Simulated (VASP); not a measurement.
Calculation: LDA (Ceperley-Alder, Perdew-Zunger), VASP's LDA PAW potentials (set 64) (plane waves; VASP).

A VASP calculation is set up with these files.

### POSCAR
```
PbI2
1
    4.4564896374     0.0000000000     0.0000000000
   -2.2282448187     3.8594334605     0.0000000000
    0.0000000000     0.0000000000    13.7259817339
Pb I
2 4
Direct
  0.6666670000   0.3333330000   0.5000531313
  0.3333330000   0.6666670000   0.0000531313
  0.6666670000   0.3333330000   0.8634113794
  0.3333330000   0.6666670000   0.3634113794
  0.0000000000   0.0000000000   0.1365354893
  0.0000000000   0.0000000000   0.6365354893
```

**INCAR**
```
SYSTEM=PbI2
PREC=Accurate; ENCUT=400; LREAL=F
LASPH=T; NBANDS=99
EDIFF=1E-7; NELM=100; ALGO=Normal
LMAXMIX=4
ISMEAR=0; SIGMA=0.01
LWAVE=F; LCHARG=F; NEDOS=1001
LOPTICS=T; CSHIFT=0.1
```

KPOINTS:
```
Automatic mesh
0
Gamma
10 10 3
0 0 0
```

POTCAR, in this order: Pb_d I (LDA.64 set). Program: vasp_std.

The dielectric response may not be converged in the k-mesh; for small gaps it tends to come out too large.

Q: Estimate the energy per atom (σ→0).

A: 
The energy per atom (σ→0) is -3.349 eV/atom.

### OSZICAR
```
...
DAV:   9    -0.200938258631E+02   -0.83876E-04   -0.19906E-03  6680   0.901E-02    0.147E-01
DAV:  10    -0.200938167887E+02    0.90744E-05   -0.14373E-04  8640   0.462E-02    0.447E-02
DAV:  11    -0.200938081514E+02    0.86373E-05   -0.47583E-05  7944   0.183E-02    0.234E-02
DAV:  12    -0.200938083244E+02   -0.17307E-06   -0.57665E-06  6984   0.562E-03    0.758E-03
DAV:  13    -0.200938080429E+02    0.28152E-06   -0.93117E-07  8136   0.299E-03    0.270E-03
DAV:  14    -0.200938079983E+02    0.44646E-07   -0.23006E-07  7352   0.181E-03
   1 F= -.20093808E+02 E0= -.20093808E+02  d E =-.136100E-28
 imaginary and real dielectric function
```

The structure comes from a computed database's PbI2 entry (P6_3mc); how it stands against other phases isn't given here. It was relaxed first, which changed the volume by -12 %.
